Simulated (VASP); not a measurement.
# Ba2H3NO6: formation energy of interstitial F, part 3 of 8

Aim: the formation energy and local structure of interstitial F in Ba2H3NO6. The start is a cell from a database of measured crystal structures.

VASP 6.6.1, plane waves and PAW; the level of theory is named at each step.

So far. Step 2 (Relaxing the host crystal): The run ended after 29 ionic steps, 3.110 eV below its first step, once forces and stress met EDIFFG = -0.03. Step 3 (Relax the host again, on a new basis): The start already met the threshold, so nothing moved. The relaxed cell has a = 7.072, c = 3.840 Å (conventional setting).

## (4) Screening in the host

Level of this step: PBE; plane waves and PAW (Ba_sv, O, N, H) (VASP).

Charged cells interact with their images through the host's screening, so the correction needs its dielectric constant.

Contents of INCAR:

```
SYSTEM = Ba2H3NO6
PREC = Accurate
ENCUT = 400
EDIFF = 1E-08
NELM = 120
ISMEAR = 0
SIGMA = 0.05
LREAL = .FALSE.
ALGO = Normal
GGA = PE
NBANDS = 44
LWAVE = .FALSE.
LCHARG = .FALSE.
KPAR = 4
LEPSILON = .TRUE.
IBRION = 8
NSW = 1
```

Contents of POSCAR:

```
Ba2H3NO6
1.0
    7.0720693594      0.0000000000      0.0000000000
   -3.5360346797      6.1245917225      0.0000000000
    0.0000000000      0.0000000000      3.8399582839
Ba O N H
2 6 1 3
Direct
    0.6666666667      0.3333333333      0.0000000000
    0.3333333333      0.6666666667      0.0000000000
    0.0000000000      0.4518617450      0.5000000000
    0.5481382550      0.5481382550      0.5000000000
    0.4518617450      0.0000000000      0.5000000000
    0.8205211143      0.0000000000      0.0000000000
    0.0000000000      0.8205211143      0.0000000000
    0.1794788857      0.1794788857      0.0000000000
    0.0000000000      0.0000000000      0.0000000000
    0.0000000000      0.3137930487      0.5000000000
    0.6862069513      0.6862069513      0.5000000000
    0.3137930487      0.0000000000      0.5000000000
```

Contents of KPOINTS:

```
Automatic mesh
0
Gamma
4 4 6
0 0 0
```

Potentials, in the order of the species: Ba_sv, O, N and H (PBE family, release 64).

Command:

```sh
$ mpirun -np 4 vasp_std
```

What it wrote:

```text
[... set-up lines as in an earlier step ...]
 entering main loop
       N       E                     dE             d eps       ncg     rms          rms(c)
DAV:   1     0.369540918254E+03    0.36954E+03   -0.27971E+04  1408   0.109E+03
DAV:   2    -0.542515723475E+02   -0.42379E+03   -0.40512E+03  1940   0.272E+02
DAV:   3    -0.793131492179E+02   -0.25062E+02   -0.24859E+02  1752   0.719E+01
DAV:   4    -0.799126558409E+02   -0.59951E+00   -0.59871E+00  2208   0.953E+00
DAV:   5    -0.799165691451E+02   -0.39133E-02   -0.39123E-02  1712   0.847E-01    0.189E+01
DAV:   6    -0.709363675399E+02    0.89802E+01   -0.38288E+01  1556   0.283E+01    0.888E+00
DAV:   7    -0.707924683354E+02    0.14390E+00   -0.28768E+00  1936   0.791E+00    0.477E+00
DAV:   8    -0.706152658888E+02    0.17720E+00   -0.53335E-01  1692   0.404E+00    0.107E+00
DAV:   9    -0.705856134183E+02    0.29652E-01   -0.11177E-01  1896   0.179E+00    0.346E-01
DAV:  10    -0.705864840883E+02   -0.87067E-03   -0.15778E-02  1796   0.660E-01    0.138E-01
DAV:  11    -0.705867058503E+02   -0.22176E-03   -0.24472E-03  1936   0.264E-01    0.757E-02
DAV:  12    -0.705868025338E+02   -0.96684E-04   -0.40449E-04  1752   0.101E-01    0.356E-02
DAV:  13    -0.705868241979E+02   -0.21664E-04   -0.93079E-05  1856   0.421E-02    0.760E-03
DAV:  14    -0.705868268981E+02   -0.27002E-05   -0.67559E-06  1664   0.125E-02    0.480E-03
DAV:  15    -0.705868274448E+02   -0.54669E-06   -0.10148E-06  1680   0.514E-03    0.975E-04
DAV:  16    -0.705868275323E+02   -0.87516E-07   -0.14853E-07  1768   0.184E-03    0.583E-04
DAV:  17    -0.705868275896E+02   -0.57291E-07   -0.78801E-09  1216   0.481E-04    0.239E-04
DAV:  18    -0.705868276177E+02   -0.28038E-07   -0.12614E-08  1184   0.444E-04    0.134E-04
DAV:  19    -0.705868276150E+02    0.26566E-08   -0.16670E-09   916   0.197E-04
   1 F= -.70586828E+02 E0= -.70586828E+02  d E =-.347518E-20
 Linear response reoptimize wavefunctions to high precision
DAV:   1    -0.705868276152E+02   -0.20646E-09   -0.34336E-10   908   0.821E-05
DAV:   2    -0.705868276154E+02   -0.23556E-09   -0.72223E-11   884   0.344E-05
DAV:   3    -0.705868276154E+02    0.30923E-10   -0.18817E-11   884   0.169E-05
 Linear response G [H, r] |phi>, progress :
  Direction:   1
       N       E                     dE             d eps       ncg     rms
RMM:   1    -0.233766489230E+03   -0.23377E+03    0.75537E+02  3191   0.110E+02
RMM:   2    -0.231121137958E+03    0.26454E+01   -0.37576E+01  2552   0.227E+01
RMM:   3    -0.232167988150E+03   -0.10469E+01   -0.35971E+00  2947   0.489E+00
RMM:   4    -0.232285644428E+03   -0.11766E+00   -0.24675E-01  3077   0.117E+00
RMM:   5    -0.232301566944E+03   -0.15923E-01   -0.19230E-02  3142   0.360E-01
RMM:   6    -0.232304614774E+03   -0.30478E-02   -0.40765E-03  3174   0.121E-01
RMM:   7    -0.232305108338E+03   -0.49356E-03    0.35720E-02  3298   0.509E-02
RMM:   8    -0.232305257539E+03   -0.14920E-03    0.16525E-03  3268   0.215E-02
RMM:   9    -0.232305299741E+03   -0.42201E-04    0.25361E-03  3221   0.146E-02
RMM:  10    -0.232305273590E+03    0.26151E-04    0.42318E-03  3080   0.130E-02
RMM:  11    -0.232305301025E+03   -0.27435E-04    0.16982E-04  2954   0.126E-02
RMM:  12    -0.232305365296E+03   -0.64270E-04   -0.86855E-03  2829   0.125E-02
RMM:  13    -0.232305390187E+03   -0.24891E-04    0.30298E-03  2803   0.124E-02
 Linear response G [H, r] |phi>, progress :
  Direction:   2
       N       E                     dE             d eps       ncg     rms
RMM:   1    -0.235325814587E+03   -0.23533E+03    0.74344E+02  3207   0.110E+02
RMM:   2    -0.231383027082E+03    0.39428E+01   -0.37987E+01  2562   0.228E+01
RMM:   3    -0.232382253286E+03   -0.99923E+00   -0.37807E+00  2942   0.491E+00
RMM:   4    -0.232495574827E+03   -0.11332E+00   -0.30346E-01  3077   0.118E+00
RMM:   5    -0.232509546662E+03   -0.13972E-01   -0.31978E-02  3147   0.360E-01
RMM:   6    -0.232511696637E+03   -0.21500E-02   -0.70718E-03  3180   0.123E-01
RMM:   7    -0.232511998346E+03   -0.30171E-03    0.25915E-02  3314   0.504E-02
RMM:   8    -0.232512070815E+03   -0.72469E-04   -0.10608E-03  3262   0.219E-02
RMM:   9    -0.232512070553E+03    0.26177E-06    0.15865E-03  3193   0.148E-02
RMM:  10    -0.232512086936E+03   -0.16383E-04    0.46996E-03  3076   0.129E-02
RMM:  11    -0.232512091380E+03   -0.44442E-05    0.69971E-03  2949   0.126E-02
RMM:  12    -0.232512083670E+03    0.77103E-05    0.55976E-03  2828   0.125E-02
RMM:  13    -0.232512074519E+03    0.91507E-05    0.34943E-03  2805   0.124E-02
 Linear response G [H, r] |phi>, progress :
  Direction:   3
       N       E                     dE             d eps       ncg     rms
RMM:   1    -0.225447522878E+03   -0.22545E+03    0.79468E+02  2848   0.104E+02
RMM:   2    -0.232115873106E+03   -0.66684E+01   -0.28395E+01  2444   0.170E+01
RMM:   3    -0.233199966309E+03   -0.10841E+01   -0.32041E+00  2842   0.395E+00
RMM:   4    -0.233305149947E+03   -0.10518E+00   -0.26565E-01  2970   0.979E-01
RMM:   5    -0.233316798696E+03   -0.11649E-01   -0.31295E-02  3043   0.303E-01
RMM:   6    -0.233318363109E+03   -0.15644E-02   -0.32673E-03  3074   0.104E-01
RMM:   7    -0.233318545064E+03   -0.18196E-03   -0.44965E-03  3153   0.447E-02
RMM:   8    -0.233318562926E+03   -0.17862E-04   -0.14506E-03  3136   0.191E-02
RMM:   9    -0.233318567194E+03   -0.42680E-05   -0.14440E-03  3059   0.130E-02
RMM:  10    -0.233318567780E+03   -0.58576E-06   -0.89805E-04  2957   0.114E-02
RMM:  11    -0.233318569640E+03   -0.18596E-05   -0.71736E-04  2867   0.110E-02
RMM:  12    -0.233318569119E+03    0.52090E-06   -0.78307E-04  2835   0.109E-02
RMM:  13    -0.233318569349E+03   -0.23043E-06   -0.76509E-04  2812   0.108E-02
 Linear response to external field (no local field effect), progress :
  Direction:   1
       N       E                     dE             d eps       ncg     rms          rms(c)
RMM:   1    -0.101666290366E+01   -0.10167E+01   -0.37273E+00  2851   0.366E+00
RMM:   2    -0.104346222524E+01   -0.26799E-01   -0.75820E-02  2844   0.720E-01
RMM:   3    -0.104661698101E+01   -0.31548E-02   -0.62969E-03  3107   0.176E-01
RMM:   4    -0.104695583400E+01   -0.33885E-03   -0.57627E-04  3184   0.506E-02
RMM:   5    -0.104698694364E+01   -0.31110E-04   -0.86477E-05  3172   0.171E-02
RMM:   6    -0.104699144228E+01   -0.44986E-05   -0.13933E-05  3143   0.617E-03
RMM:   7    -0.104699198440E+01   -0.54212E-06   -0.16341E-05  3138   0.287E-03
RMM:   8    -0.104699201795E+01   -0.33546E-07   -0.44810E-06  3098   0.124E-03
RMM:   9    -0.104699198957E+01    0.28372E-07   -0.41105E-06  2899   0.879E-04
RMM:  10    -0.104699200372E+01   -0.14144E-07   -0.85345E-07  2696   0.811E-04
[...]
RMM:   3    -0.364275444599E+00   -0.12776E-02   -0.58658E-04  4651   0.782E-02    0.108E-01
RMM:   4    -0.366005122453E+00   -0.17297E-02   -0.32308E-04  4619   0.636E-02    0.215E-02
RMM:   5    -0.366037563587E+00   -0.32441E-04   -0.18115E-05  5553   0.131E-02    0.319E-03
RMM:   6    -0.366022651948E+00    0.14912E-04   -0.14424E-06  5743   0.269E-03    0.998E-04
RMM:   7    -0.366024866178E+00   -0.22142E-05   -0.50360E-07  5868   0.104E-03    0.168E-04
RMM:   8    -0.366023728641E+00    0.11375E-05    0.43638E-07  6463   0.335E-04    0.745E-05
RMM:   9    -0.366024387852E+00   -0.65921E-06    0.67315E-08  6172   0.218E-04    0.206E-05
RMM:  10    -0.366024445952E+00   -0.58100E-07   -0.16903E-07  6713   0.158E-04    0.828E-06
RMM:  11    -0.366024416227E+00    0.29725E-07   -0.13418E-07  6505   0.144E-04    0.363E-06
RMM:  12    -0.366024444317E+00   -0.28090E-07   -0.81892E-08  6405   0.141E-04    0.954E-07
RMM:  13    -0.366024454262E+00   -0.99443E-08   -0.12704E-08  6133   0.139E-04    0.527E-07
 first order change of Fermi-energy  -0.48066E-01
 force on displaced ion       6 direction 3 :   0.003   0.000  -2.712
 Born effective charge ion    6 direction 3 :  -0.000   0.000  -0.376
 Linear response progress:
  Degree of freedom:   8/ 11
       N       E                     dE             d eps       ncg     rms          rms(c)
RMM:   1    -0.211423426887E+00   -0.21142E+00    0.10255E+00  5680   0.219E+00
RMM:   2    -0.227788376987E+00   -0.16365E-01   -0.26798E-02  4387   0.534E-01    0.377E-01
RMM:   3    -0.225660999023E+00    0.21274E-02   -0.68956E-03  4284   0.220E-01    0.252E-01
RMM:   4    -0.224912374060E+00    0.74862E-03   -0.22669E-03  4494   0.131E-01    0.129E-01
RMM:   5    -0.224969255701E+00   -0.56882E-04   -0.14167E-03  4458   0.100E-01    0.234E-02
RMM:   6    -0.224976979993E+00   -0.77243E-05   -0.53276E-05  4561   0.220E-02    0.109E-02
RMM:   7    -0.225005650374E+00   -0.28670E-04    0.62189E-06  4656   0.100E-02    0.197E-03
RMM:   8    -0.224998118081E+00    0.75323E-05    0.65438E-05  4946   0.232E-03    0.124E-03
RMM:   9    -0.224993870389E+00    0.42477E-05    0.85353E-05  4674   0.141E-03    0.236E-04
RMM:  10    -0.224995378716E+00   -0.15083E-05    0.72304E-05  5242   0.501E-04    0.764E-05
RMM:  11    -0.224995554515E+00   -0.17580E-06    0.76640E-05  5409   0.266E-04    0.302E-05
RMM:  12    -0.224995580950E+00   -0.26435E-07    0.73395E-05  5470   0.194E-04    0.173E-05
RMM:  13    -0.224994949545E+00    0.63141E-06    0.85462E-05  5375   0.172E-04    0.581E-06
RMM:  14    -0.224994795764E+00    0.15378E-06    0.84356E-05  5483   0.163E-04    0.317E-06
RMM:  15    -0.224994671724E+00    0.12404E-06    0.84915E-05  5283   0.159E-04    0.148E-06
RMM:  16    -0.224994604711E+00    0.67014E-07    0.84474E-05  5119   0.158E-04    0.504E-07
RMM:  17    -0.224994877718E+00   -0.27301E-06    0.80624E-05  4961   0.158E-04    0.154E-07
RMM:  18    -0.224994777555E+00    0.10016E-06    0.81246E-05  4905   0.157E-04    0.149E-07
RMM:  19    -0.224994778065E+00   -0.50991E-09    0.80222E-05  4887   0.157E-04    0.581E-08
 first order change of Fermi-energy  -0.34246E+00
 force on displaced ion       9 direction 1 : -69.844   0.000   0.000
 Born effective charge ion    9 direction 1 :   2.812   0.000   0.000
 Linear response progress:
  Degree of freedom:   9/ 11
       N       E                     dE             d eps       ncg     rms          rms(c)
RMM:   1    -0.222367894738E+00   -0.22237E+00    0.12030E-01  3164   0.139E+00
RMM:   2    -0.216562782895E+00    0.58051E-02   -0.92909E-03  2510   0.246E-01    0.211E-01
RMM:   3    -0.216180426715E+00    0.38236E-03   -0.47258E-04  2754   0.629E-02    0.127E-01
RMM:   4    -0.216190200846E+00   -0.97741E-05   -0.20965E-04  2720   0.567E-02    0.104E-02
RMM:   5    -0.216171118078E+00    0.19083E-04   -0.59711E-06  2882   0.828E-03    0.477E-03
RMM:   6    -0.216167968154E+00    0.31499E-05   -0.65967E-07  2866   0.306E-03    0.161E-03
RMM:   7    -0.216154297437E+00    0.13671E-04   -0.18104E-07  3041   0.101E-03    0.223E-04
RMM:   8    -0.216155657742E+00   -0.13603E-05   -0.60393E-08  3266   0.301E-04    0.898E-05
RMM:   9    -0.216156920514E+00   -0.12628E-05   -0.24697E-07  3170   0.169E-04    0.173E-05
RMM:  10    -0.216156842618E+00    0.77897E-07   -0.48072E-07  3460   0.111E-04    0.970E-06
RMM:  11    -0.216156903375E+00   -0.60757E-07   -0.35623E-07  3299   0.988E-05    0.119E-06
RMM:  12    -0.216156915111E+00   -0.11736E-07   -0.32010E-07  3373   0.930E-05    0.162E-06
RMM:  13    -0.216156930295E+00   -0.15185E-07   -0.22934E-07  3215   0.918E-05    0.311E-07
RMM:  14    -0.216156935696E+00   -0.54004E-08   -0.34957E-07  3080   0.913E-05    0.106E-07
RMM:  15    -0.216156923288E+00    0.12408E-07   -0.30804E-07  2987   0.910E-05    0.105E-07
RMM:  16    -0.216156926929E+00   -0.36414E-08   -0.28920E-07  2990   0.909E-05    0.545E-08
 first order change of Fermi-energy   0.74238E-01
 force on displaced ion       9 direction 3 :   0.000   0.000 -24.291
 Born effective charge ion    9 direction 3 :   0.000   0.000   0.130
 Linear response progress:
  Degree of freedom:  10/ 11
       N       E                     dE             d eps       ncg     rms          rms(c)
RMM:   1    -0.181539221866E-01   -0.18154E-01    0.17802E-02  8109   0.570E-01
RMM:   2    -0.157924034861E-01    0.23615E-02   -0.23142E-03  6143   0.139E-01    0.163E-01
RMM:   3    -0.156321175955E-01    0.16029E-03   -0.12861E-03  5971   0.100E-01    0.786E-02
RMM:   4    -0.157260140551E-01   -0.93896E-04   -0.74967E-05  6452   0.235E-02    0.445E-02
RMM:   5    -0.159269036464E-01   -0.20089E-03   -0.43029E-05  6191   0.228E-02    0.564E-03
RMM:   6    -0.159254974759E-01    0.14062E-05    0.73026E-07  7011   0.514E-03    0.235E-03
RMM:   7    -0.159223307643E-01    0.31667E-05    0.87221E-07  6675   0.304E-03    0.149E-03
RMM:   8    -0.159212692740E-01    0.10615E-05   -0.85914E-07  7138   0.139E-03    0.394E-04
RMM:   9    -0.159196953719E-01    0.15739E-05   -0.12989E-08  6927   0.639E-04    0.144E-04
RMM:  10    -0.159194572612E-01    0.23811E-06   -0.20727E-07  7805   0.231E-04    0.515E-05
RMM:  11    -0.159194826246E-01   -0.25363E-07   -0.18871E-07  7932   0.104E-04    0.205E-05
RMM:  12    -0.159195120278E-01   -0.29403E-07   -0.79975E-08  8051   0.661E-05    0.810E-06
RMM:  13    -0.159195292362E-01   -0.17208E-07   -0.29493E-08  8263   0.498E-05    0.314E-06
RMM:  14    -0.159195324801E-01   -0.32439E-08    0.24798E-08  7954   0.449E-05    0.166E-06
 first order change of Fermi-energy  -0.40650E-01
 force on displaced ion      10 direction 1 : -12.827  19.984   0.000
 Born effective charge ion   10 direction 1 :   0.199   0.049   0.000
 Linear response progress:
  Degree of freedom:  11/ 11
       N       E                     dE             d eps       ncg     rms          rms(c)
RMM:   1    -0.154223772367E-01   -0.15422E-01    0.12897E-02  5774   0.487E-01
RMM:   2    -0.144355698478E-01    0.98681E-03   -0.15935E-03  5043   0.105E-01    0.981E-02
RMM:   3    -0.145216319227E-01   -0.86062E-04   -0.50317E-05  5035   0.219E-02    0.600E-02
RMM:   4    -0.147741395937E-01   -0.25251E-03   -0.35664E-05  4789   0.256E-02    0.380E-03
RMM:   5    -0.147628287063E-01    0.11311E-04   -0.21993E-06  5931   0.403E-03    0.181E-03
RMM:   6    -0.147565626278E-01    0.62661E-05   -0.34721E-07  5237   0.226E-03    0.352E-04
RMM:   7    -0.147543003773E-01    0.22623E-05   -0.83485E-08  6088   0.671E-04    0.168E-04
RMM:   8    -0.147544295170E-01   -0.12914E-06    0.51696E-08  6120   0.242E-04    0.337E-05
RMM:   9    -0.147544855181E-01   -0.56001E-07   -0.41737E-08  6558   0.101E-04    0.198E-05
RMM:  10    -0.147545412822E-01   -0.55764E-07   -0.11850E-07  6528   0.688E-05    0.367E-06
RMM:  11    -0.147545574796E-01   -0.16197E-07   -0.40513E-08  6823   0.542E-05    0.187E-06
RMM:  12    -0.147545663831E-01   -0.89035E-08   -0.30125E-08  6505   0.507E-05    0.608E-07
 first order change of Fermi-energy  -0.17542E-01
 force on displaced ion      10 direction 3 :  -0.000   0.001  -1.075
 Born effective charge ion   10 direction 3 :   0.000  -0.000   0.362
 Born effective charges drift removed
 Linear response finished
```

The job ended after 24 min (4 MPI ranks of Intel Xeon Platinum 8259CL at 2.50GHz (Skylake/Cascade Lake), shared host; peak memory 2.7 GiB; 1.6 h of CPU time).

[end of part 3 of 8]

[Lines on the potential files, build, host, timing and source positions are cut from VASP's logs without a mark.]

[Logs are printed without paths, hosts, clocks, repeated set-up lines and the standing remarks that a program may print on its own settings, such as how far it seeks lower states.]

[Hosts, paths, dates, database ids (printed as entryN), source tags and the programs' standing remarks are cut or masked in the printed files.]

[In band tables of VASP the shares of atoms and orbitals are scaled to a sum of 1 inside the atoms' spheres.]

[Runs that stopped without an error message from VASP are left out.]
